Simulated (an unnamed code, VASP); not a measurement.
## Cross-check of InAsI2 (honeycomb InAs sheet capped with I on both sides) between VASP and the unnamed code

One calculation is typed for both programs; each brings its own data sets. How far apart do they land? Of the first pair: The structure shown is the start of the unnamed-code relaxation below; VASP solves that cell, so the two are compared at the walk's first step.

Method: plane waves, with VASP 6.6.1 beside it; PBE, in the unnamed code.

### Step 1. Starting point

The cell holds 4 atoms: 1 In, 1 As and 2 I. Cell: a = 4.620 Å, b = 4.620 Å, c = 18.990 Å, α = 90.0°, β = 90.0°, γ = 120.0°. As first built, before any earlier steps moved the atoms or strained the cell (in the runner's words): own sheet built from covalent radii; start for a relaxation. Vacuum lies along c.

### Step 2. The unnamed code: relaxation, PBE

The unnamed code runs on its PAW soft_1 files.

The two programs are compared at the cell with which this relaxation starts, whose forces are those of its first step.

Input file input.yaml:

```yaml
crystal:
  lattice:
    - [4.619559, 0.0, 0.0]
    - [-2.309779, 4.000655, 0.0]
    - [0.0, 0.0, 18.99]
  atoms:
    - { symbol: In, position: [0.33333333, 0.66666667, 0.51276988] }
    - { symbol: As, position: [0.66666667, 0.33333333, 0.4811743] }
    - { symbol: I, position: [0.33333333, 0.66666667, 0.6607425] }
    - { symbol: I, position: [0.66666667, 0.33333333, 0.34531332] }
kpoints:
  mp_grid: { grid: [4, 4, 1] }
scf:
  occupations: { method: fermi_dirac, width: 0.05 }
  max_iter: 100
  lower_state_search: "off"
hamiltonian:
  xc: pbe
  pseudopotentials: { kind: paw, paw: { folder: soft_1 } }
relax:
  adjacent_minimum: "off"
  f_tol: 0.05
  max_steps: 40
  cell: { fix: [c, alpha, beta] }
```

Started as:

```console
$ dft run input.yaml --threads 4 --pin off --max-ram 10240MiB --backend cpu --events-out ev --progress --plain --runs-dir out
```

Numbers of over 12 decimals in the logs are rounded to 6 here.

The program printed:

```text
Engine: dft, x86_64-unknown-linux-gnu
Pseudopotentials: kind: paw
Pseudopotential: In, paw, valence charge 13, recommended cutoff 420 eV (normal), soft_1/In.paw
Pseudopotential: As, paw, valence charge 15, recommended cutoff 420 eV (normal), soft_1/As.paw
Pseudopotential: I, paw, valence charge 17, recommended cutoff 420 eV (normal), soft_1/I.paw
Functional definition: PBE
  parameter kappa = 0.804
  parameter beta = 0.066725
  exchange = pbe_x(kappa = kappa, mu = beta*pi^2/3)
  correlation = pbe_c(beta = beta)
Crystal: 4 atoms, lattice volume = 350.959 Å³
Basis set: ecut = 420 eV, 6945 PW (Γ), exchange–correlation on 64×64×256 points (8 copies of the dense FFT grid, shifted against one another)
Bands: 38, of which v1, the nominal top of the filled ones, is band 31 counted from 1 (30 counted from 0)
Symmetry: 6 space group operations
Space group: P3m1 (ITA 156), of the structure as read, at distance tolerance 7.1e-5 Å
k-points: 4 of 16 (time reversal used)
Non-local potential: In, projectors of the file, l = 0: 2, l = 1: 2, l = 2: 2, l = 3: 1
Non-local potential: As, projectors of the file, l = 0: 2, l = 1: 2, l = 2: 3, l = 3: 1
Non-local potential: I, projectors of the file, l = 0: 2, l = 1: 2, l = 2: 2, l = 3: 1
PAW form: soft (Blöchl's): semilocal exchange-correlation on the pseudo side does not see the compensation charge
PAW one-centre angular grid: In, 590 points (default); XC on 64 Gauss nodes
PAW one-centre angular grid: As, 590 points (default); XC on 64 Gauss nodes
PAW one-centre angular grid: I, 590 points (default); XC on 64 Gauss nodes
Initial density: superposition of atomic densities (neutral atoms: chi_scale 0, normalization atom)
Initial wavefunctions: pseudopotential atomic-orbital guess
Functional: x = pbe(κ = 0.804, μ = 0.219515), c = pbe(β = 0.066725)
iter 1 solved again at ethr=2.77e-3 eV; its pass at ethr=3.10e-3 eV (dr2=1.72e0 eV) is discarded
SCF iter   1: F=—  HF=-25481.241452 eV  |F-HF|=—  |Δ(HF+E_count)|=         —  Δρ=1.43e-2  dr2=1.69e0  ethr=2.77e-3  ⟨swp⟩=1.0  Hψ=896  notcnv=0
preconditioner: auto → LDOS  [insulator: Δε(μ)=1.598 eV  Ē_g=11.877 eV  σ=0.050 eV  W_gap=0.60  n_scr=54 (ndim 8)  ℏωp=11.2 eV  f_vac=0.525  D(μ)=1.66/eV (n_scr^D=4)  ε∞_Penn≈1.9  β→1.0]
SCF iter   2: F=—  HF=-25480.962626 eV  |F-HF|=—  |Δ(HF+E_count)|=   2.79e-1  Δρ=6.41e-3  dr2=5.13e-1  ethr=2.73e-3  ⟨swp⟩=3.2  Hψ=443  notcnv=0  defer=8
SCF iter   3: F=—  HF=-25480.887321 eV  |F-HF|=—  |Δ(HF+E_count)|=   7.53e-2  Δρ=2.96e-3  dr2=9.48e-2  ethr=8.27e-4  ⟨swp⟩=4.0  Hψ=284  notcnv=0  defer=6
SCF iter   4: F=—  HF=-25480.867232 eV  |F-HF|=—  |Δ(HF+E_count)|=   2.01e-2  Δρ=7.84e-4  dr2=2.74e-3  ethr=1.53e-4  ⟨swp⟩=3.2  Hψ=254  notcnv=0  defer=6
SCF iter   5: F=—  HF=-25480.867151 eV  |F-HF|=—  |Δ(HF+E_count)|=   8.07e-5  Δρ=4.41e-4  dr2=1.59e-3  ethr=4.42e-6  ⟨swp⟩=2.0  Hψ=281  notcnv=0  defer=6
SCF iter   6: F=—  HF=-25480.866948 eV  |F-HF|=—  |Δ(HF+E_count)|=   2.03e-4  Δρ=1.79e-4  dr2=2.39e-4  ethr=2.56e-6  ⟨swp⟩=2.2  Hψ=201  notcnv=0  defer=6
SCF iter   7: F=—  HF=-25480.866913 eV  |F-HF|=—  |Δ(HF+E_count)|=   3.48e-5  Δρ=5.11e-5  dr2=2.12e-5  ethr=3.85e-7  ⟨swp⟩=2.0  Hψ=209  notcnv=0  defer=6
SCF iter   8: F=—  HF=-25480.867010 eV  |F-HF|=—  |Δ(HF+E_count)|=   9.68e-5  Δρ=1.16e-5  dr2=1.31e-6  ethr=3.41e-8  ⟨swp⟩=2.0  Hψ=276  notcnv=0  defer=6
SCF iter   9: F=-25480.867010 eV  HF=-25480.867010 eV  |F-HF|=1.79e-9  |Δ(HF+E_count)|=   8.23e-8  Δρ=4.33e-6  dr2=9.22e-8  ethr=1.61e-10  ⟨swp⟩=3.8  Hψ=724  notcnv=0
SCF 1 converged in 9 iterations: F = -25480.867010 eV  dr2 = 9.22e-8
  greatest PAW one-centre occupation: 0.999 electrons in one spin orbital (limit 2), on the As atom at site 1 (counted from 0), in its partial waves of l = 2
relax step   1: F+E_penalty+E_count = -25480.86701021 eV  Δ(F+E_penalty+E_count) = +0.000e0 eV  max|allowed force component| = 7.140e-1 eV/Å  Δτ_max = 0.0000 Å  P = -0.122 GPa  Ω = 350.959 Å³  fix = [c, alpha, beta]  reactions: c -0.394 GPa  (9 SCF iters, dr2 threshold 1.00e-7 eV, accepted)
[...]
relax step   2: F+E_penalty+E_count = -25480.86435484 eV  Δ(F+E_penalty+E_count) = +2.655e-3 eV  max|allowed force component| = 2.998e-1 eV/Å  Δτ_max = 0.1670 Å  P = -0.431 GPa  Ω = 346.769 Å³  energy of the carried Pulay correction = +1.738e-4 eV  fix = [c, alpha, beta]  (8 SCF iters, dr2 threshold 4.00e-7 eV, rejected (line search))
[...]
relax step   3: F+E_penalty+E_count = -25480.90147272 eV  Δ(F+E_penalty+E_count) = -3.446e-2 eV  max|allowed force component| = 2.297e-1 eV/Å  Δτ_max = 0.0804 Å  P = +0.064 GPa  Ω = 349.177 Å³  energy of the carried Pulay correction = +7.368e-5 eV  fix = [c, alpha, beta]  reactions: c +0.292 GPa  (11 SCF iters, accepted)
[...]
relax step   4: F+E_penalty+E_count = -25480.90611558 eV  Δ(F+E_penalty+E_count) = -4.643e-3 eV  max|allowed force component| = 4.378e-2 eV/Å  Δτ_max = 0.0397 Å  P = -0.058 GPa  Ω = 347.505 Å³  energy of the carried Pulay correction = +1.431e-4 eV  fix = [c, alpha, beta]  reactions: c -0.098 GPa  (7 SCF iters, dr2 threshold 4.00e-7 eV, accepted)
[...]
relax step   5: F+E_penalty+E_count = -25480.90596485 eV  Δ(F+E_penalty+E_count) = +1.507e-4 eV  max|allowed force component| = 4.384e-2 eV/Å  Δτ_max = 0.0000 Å  P = -0.058 GPa  Ω = 347.505 Å³  fix = [c, alpha, beta]  reactions: c -0.097 GPa  stress off target by 3.91e-2 GPa on what of the cell is left free  SCF on the basis re-selected at this cell (its energy is not comparable with the rows above)  (7 SCF iters)
basis re-selected at this cell: Δ(F+E_penalty+E_count) = +1.507e-4 eV, ΔP = +0.000 GPa vs the last step (what re-selecting the basis moved, of the pressure what is left beyond the Pulay correction that the steps carried, after the strain that the cell walked since its last selection, with what the two solves' SCF thresholds leave and, on support functions, any second-order correction that the steps lacked; it is no m [...]
SCF converged after 7 iterations
Free energy (F): -25480.905965 eV
Harris-Foulkes:  -25480.905965 eV  (|F-HF|=3.64e-12)
Internal energy: -25480.893189 eV  (E = F + TS)
E sigma→0 (E₀):  -25480.899577 eV
Entropy (-TS):   -0.012775 eV (-3.194 meV/atom)
Fermi energy:    -0.893354 eV
--- Per-component energies (eV) ---
  E_band       = -1540.113388
  E_kinetic    = 630.193743
  E_local      = -28985.616734  (includes V_loc(G=0)·N_el)
  E_nonlocal   = 163.480856
  E_hartree    = 14038.730327
  E_xc         = -426.736280
  E_vxc        = -381.695840  (∫ρ·V_xc dr)
  E_paw        = -15788.691588  (= ΣΔE_a)
  E_vpaw       = -1043.931270  (= ΣTr[D̂ρ^β])
  E_aug_tail   = -0.004845  (compensation charges beyond the density's cutoff)
  E_ewald      = 4887.751332
  E_smearing   = -0.012775  (= −TS)
  E_closure    = -0.000000  (closes the sum)
  Σ components = -25480.905965   (vs F -25480.905965, Δ=0.00e0)
--- Forces (eV/Å), atoms counted from 1 ---
  atom   1  In    -0.00000000     0.00000000     0.02826234
  atom   2  As     0.00000000     0.00000000    -0.01269174
  atom   3  I     -0.00000000     0.00000000    -0.04383893
  atom   4  I     -0.00000000     0.00000000     0.02826858
  max |Σ_I F_I| component: 2.47e-7 eV/Å
--- Stress (GPa, compression-positive) ---
       -0.039103       0.000000      -0.000000
        0.000000      -0.039103       0.000000
       -0.000000       0.000000      -0.097068
  P = ⅓ Tr σ = -0.0584 GPa (-0.584 kbar)
--- Relaxed structure (4 steps of the walk, 3 accepted, 1 SCFs on fresh bases) ---
  F+E_penalty+E_count = -25480.90596485 eV   max|allowed force component| = 4.384e-2 eV/Å   (the final SCF, on the basis selected at the relaxed cell)
  cell:  # Å, volume = 347.5047 Å³
    - [4.596768, -2.872509364198515e-7, 0]
    - [-2.298384, 3.980918, 0]
    - [0, 0, 18.99]
  atoms:
    - { symbol: In, position: [0.333333, 0.666667, 0.517466] }
    - { symbol: As, position: [0.666667, 0.333333, 0.478655] }
    - { symbol: I, position: [0.333333, 0.666667, 0.661009] }
    - { symbol: I, position: [0.666667, 0.333333, 0.342870] }
```

Wall time 6.5 s (4 threads of AMD EPYC 9R14 (Zen 4), shared host); peak memory 0.73 GiB.

### Step 3. VASP: single point, PBE, start cell, pair 1

The same cell, functional, mesh and smearing now go to VASP, with its own data sets.

Lines of VASP's logs that name or quote its potential files are left out.

Input file INCAR:

```
SYSTEM = InAsI2
PREC = Accurate
ENCUT = 400
EDIFF = 1E-06
NELM = 120
ISMEAR = -1
SIGMA = 0.05
LREAL = .FALSE.
ALGO = Normal
GGA = PE
NBANDS = 22
LORBIT = 11
LWAVE = .FALSE.
LCHARG = .FALSE.
ISIF = 2
LASPH = .TRUE.
GGA_COMPAT = .FALSE.
```

Input file POSCAR:

```
InAsI2
1.0
    4.6195590000      0.0000000000      0.0000000000
   -2.3097790000      4.0006550000      0.0000000000
    0.0000000000      0.0000000000     18.9900000000
In As I
1 1 2
Direct
    0.3333332195      0.6666665833      0.5127698789
    0.6666665528      0.3333332500      0.4811743023
    0.3333332195      0.6666665833      0.6607424961
    0.6666665528      0.3333332500      0.3453133228
```

Input file KPOINTS:

```
Automatic mesh
0
Gamma
4 4 1
0 0 0
```

PAW data sets: In_d, As and I (PBE family, release 64).

Started as:

```console
$ mpirun -np 1 vasp_std
```

The program printed:

```text
[banner, memory and clock lines left out]
running    1 mpi-ranks, on    1 nodes
 distrk:  each k-point on    1 cores,    1 groups
 distr:  one band on    1 cores,    1 groups

 POSCAR found type information on POSCAR InAsI
 POSCAR found :  3 types and       4 ions
 LDA part: xc-table for (Slater+PW92), standard interpolation
 POSCAR, INCAR and KPOINTS ok, starting setup
 FFT: planning ... GRIDC
 FFT: planning ... GRID_SOFT
 FFT: planning ... GRID
 WAVECAR not read
 entering main loop
       N       E                     dE             d eps       ncg     rms          rms(c)
DAV:   1     0.219454690103E+03    0.21945E+03   -0.10186E+04   184   0.904E+02
DAV:   2     0.116937470710E+02   -0.20776E+03   -0.20219E+03   254   0.231E+02
DAV:   3    -0.104767874019E+02   -0.22171E+02   -0.21887E+02   218   0.863E+01
DAV:   4    -0.114139056198E+02   -0.93712E+00   -0.93580E+00   240   0.240E+01
DAV:   5    -0.114364663199E+02   -0.22561E-01   -0.22556E-01   268   0.284E+00    0.600E+00
DAV:   6    -0.110999942842E+02    0.33647E+00   -0.34066E-01   244   0.105E+01    0.375E+00
DAV:   7    -0.110671076644E+02    0.32887E-01   -0.43988E-01   266   0.497E+00    0.812E-01
DAV:   8    -0.110594920900E+02    0.76156E-02   -0.10306E-01   232   0.313E+00    0.540E-01
DAV:   9    -0.110573378195E+02    0.21543E-02   -0.11983E-02   220   0.711E-01    0.319E-01
DAV:  10    -0.110575837434E+02   -0.24592E-03   -0.21784E-03   230   0.259E-01    0.211E-01
DAV:  11    -0.110579710754E+02   -0.38733E-03   -0.71889E-04   188   0.138E-01    0.897E-02
DAV:  12    -0.110579327377E+02    0.38338E-04   -0.21808E-04   250   0.122E-01    0.572E-02
DAV:  13    -0.110580868793E+02   -0.15414E-03   -0.14813E-04   200   0.615E-02    0.229E-02
DAV:  14    -0.110581808847E+02   -0.94005E-04   -0.44157E-05   206   0.420E-02    0.227E-02
DAV:  15    -0.110582451574E+02   -0.64273E-04   -0.29731E-06   206   0.991E-03    0.185E-02
DAV:  16    -0.110584078576E+02   -0.16270E-03   -0.25698E-05   206   0.214E-02    0.820E-03
DAV:  17    -0.110584160338E+02   -0.81763E-05   -0.15797E-06   184   0.735E-03    0.935E-03
DAV:  18    -0.110584623208E+02   -0.46287E-04   -0.17054E-06   166   0.575E-03    0.536E-03
DAV:  19    -0.110584974462E+02   -0.35125E-04   -0.17226E-06   174   0.529E-03    0.691E-03
DAV:  20    -0.110585017578E+02   -0.43116E-05   -0.12326E-07   160   0.199E-03    0.267E-03
DAV:  21    -0.110585122436E+02   -0.10486E-04   -0.43225E-07   136   0.262E-03    0.413E-03
DAV:  22    -0.110585159026E+02   -0.36591E-05   -0.67382E-08   142   0.150E-03    0.127E-03
DAV:  23    -0.110585176728E+02   -0.17701E-05   -0.44435E-08   136   0.102E-03    0.474E-04
DAV:  24    -0.110585184641E+02   -0.79132E-06   -0.27658E-08   136   0.726E-04
   1 F= -.11058518E+02 E0= -.11051560E+02  d E =-.139160E-01
```

Hardware: 1 MPI rank of Intel Xeon Platinum 8488C (Sapphire Rapids), shared host.

OUTCAR, selected parts (step 3):

```text
ion  position               nearest neighbor table
   1  0.333  0.667  0.513-   2 2.73   2 2.73   2 2.73   3 2.81
   2  0.667  0.333  0.481-   4 2.58   1 2.73   1 2.73   1 2.73
   3  0.333  0.667  0.661-   1 2.81
   4  0.667  0.333  0.345-   2 2.58

  LATTYP: Found a hexagonal cell.
 ALAT       =     4.6195590000
 C/A-ratio  =     4.1107820032

 Subroutine GETGRP returns: Found  6 space group operations
 (whereof  6 operations were pure point group operations)

The static configuration has the point symmetry C_3v.

 Found      4 irreducible k-points:

   k-points           NKPTS =      4   k-points in BZ     NKDIM =      4   number of bands    NBANDS=     22

   dimension x,y,z NGX =    30 NGY =   30 NGZ =  126
   dimension x,y,z NGXF=    60 NGYF=   60 NGZF=  252

   ENCUT  =  400.0 eV  29.40 Ry    5.42 a.u.   7.53  7.53 30.97*2*pi/ulx,y,z

   NELECT =      32.0000    total number of electrons

 k-points in reciprocal lattice and weights: Automatic mesh
   0.00000000  0.00000000  0.00000000       0.062
   0.25000000  0.00000000  0.00000000       0.375
   0.50000000  0.00000000  0.00000000       0.188
   0.25000000  0.25000000  0.00000000       0.375

 average (electrostatic) potential at core
       1-103.1792       2 -56.9729       3 -96.7601       4 -97.6866

 E-fermi :  -2.0652

 k-point     1 :       0.0000    0.0000    0.0000
  band No.  band energies     occupation
    ...
     13      -2.5365      1.99984
     14      -2.5365      1.99984
     15      -2.4420      1.99893
     16      -2.0847      1.19250
     17      -2.0847      1.19250
     18      -0.4288      0.00000
     19       1.8287      0.00000
     20       1.8287      0.00000
     21       2.3518      0.00000
     22       2.7428      0.00000

 k-point     2 :       0.2500    0.0000    0.0000
  band No.  band energies     occupation
    ...
     12      -4.2172      2.00000
     13      -3.2760      2.00000
     14      -2.9316      2.00000
     15      -2.8005      2.00000
     16      -2.2373      1.93799
     17      -0.8405      0.00000
     18      -0.1615      0.00000
     19       1.7693      0.00000
     20       2.5266      0.00000
     21       3.0754      0.00000
    ...

 k-point     3 :       0.5000    0.0000    0.0000
  band No.  band energies     occupation
    ...
     12      -4.5480      2.00000
     13      -3.5741      2.00000
     14      -3.4145      2.00000
     15      -3.0011      2.00000
     16      -2.3778      1.99616
     17      -0.8101      0.00000
     18       0.0401      0.00000
     19       1.6812      0.00000
     20       3.5558      0.00000
     21       4.1963      0.00000
    ...

  Total        0.0157909      0.0157909     -0.8368996      0.0000000     -0.0000000      0.0000000
  in kB        0.0720877      0.0720877     -3.8205630      0.0000000     -0.0000000      0.0000000
  external PRESSURE =      -1.2254625 kB  Pullay stress =       0.0000000 kB

  energy-cutoff  :      400.00
  volume of cell :      350.96
      direct lattice vectors                 reciprocal lattice vectors
     4.619559000  0.000000000  0.000000000     0.216470880  0.124979508  0.000000000
    -2.309779000  4.000655000  0.000000000     0.000000000  0.249959069  0.000000000
     0.000000000  0.000000000 18.990000000     0.000000000  0.000000000  0.052659294

 POSITION                                       TOTAL-FORCE (eV/Angst)
 -----------------------------------------------------------------------------------
      0.00000      2.66710      9.73750        -0.000000      0.000000      0.719238
      2.30978      1.33355      9.13750        -0.000000      0.000000     -0.136392
      0.00000      2.66710     12.54750         0.000000      0.000000     -0.457386
      2.30978      1.33355      6.55750         0.000000      0.000000     -0.125460
 -----------------------------------------------------------------------------------
    total drift:                                0.000587      0.000587     -0.001373

  FREE ENERGIE OF THE ION-ELECTRON SYSTEM (eV)
  ---------------------------------------------------
  free  energy   TOTEN  =       -11.0585184641 eV

  energy  without entropy=      -11.0446024607  energy(sigma->0) =      -11.05156046

 total charge
# of ion       s       p       d       tot
------------------------------------------
    1        0.871   0.592   9.878  11.341
    2        1.265   1.406   0.032   2.703
    3        1.515   2.740   0.009   4.264
    4        1.518   2.734   0.019   4.271
--------------------------------------------------
tot          5.169   7.473   9.938  22.579

[... 1 further part left out ...]
```

### Step 4. Side by side

Known differences besides the potentials themselves: the data sets hold 62 valence electrons in the unnamed code (on its PAW soft_1 files) and 32 in VASP; the cutoff is 420 eV in the unnamed code and 400 eV in VASP. Total energies have different zeros and are not compared.

Forces (eV/Å; atoms numbered as in POSCAR):

```tsv
atom	unnamed code x, y, z	VASP x, y, z
In1	0.000, 0.000, 0.714	0.000, 0.000, 0.719
As2	0.000, 0.000, -0.147	0.000, 0.000, -0.136
I3	0.000, 0.000, -0.458	0.000, 0.000, -0.457
I4	0.000, 0.000, -0.109	0.000, 0.000, -0.125
```

The forces differ by 5.9 meV/Å r.m.s., which is 2.3 % of the r.m.s. force of 0.252 eV/Å (both taken over all components). Where the cell holds vacuum, a pressure given here is an average over it and none of the material.

### Step 5. The unnamed code: relaxation, PBE

This run makes the geometry at which the two programs are then compared.

The structure compared here is the end of the unnamed-code relaxation.

This is the run of step 2 again, met here at its other cell.

[end of part 1 of 2]

[Lines on the potential files, build, host, timing and source positions are cut from VASP's logs without a mark.]

[Logs are printed without paths, hosts, clocks, repeated set-up lines and the standing remarks that a program may print on its own settings, such as how far it seeks lower states.]

[Hosts, paths, dates, database ids (printed as entryN), source tags and the programs' standing remarks are cut or masked in the printed files.]

[VASP runs that did not converge can be left out without a line of their own.]
